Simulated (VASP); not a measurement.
Consider the following.

```yaml
crystal:
  lattice:
    - [0.00000, 2.62013, 2.74104]
    - [2.67553, 0.00000, 2.74104]
    - [2.67553, 2.62013, 0.00000]
  atoms:
    - { symbol: Cd, position: [0.00000, 0.00000, 0.00000] }
    - { symbol: F, position: [0.25000, 0.25000, 0.25000] }
    - { symbol: F, position: [0.73395, 0.76605, 0.76605] }
```

Calculation: PBE GGA, VASP's PBE PAW potentials (set 64) (plane waves; VASP). Settings: 520 eV cut-off, 7×7×7 Γ-centred mesh, Gaussian smearing of 0.050 eV, potentials Cd F.

Q: Give the force on each atom (eV/Å).

A: 
```csv
atom,Fx,Fy,Fz
Cd1,0.275,0.000,0.000
F2,0.189,0.000,0.000
F3,-0.464,0.000,0.000
```

Q: Give the stress tensor in GPa (positive for a compressed cell).

A: 
```
 8.90   0.00   0.00
 0.00  11.02   1.18
 0.00   1.18   6.15
```
The pressure is its mean diagonal, 8.69 GPa.

The compound is CdF2 in the fluorite structure. The cell was not relaxed at this level, atoms are displaced from their ideal sites.
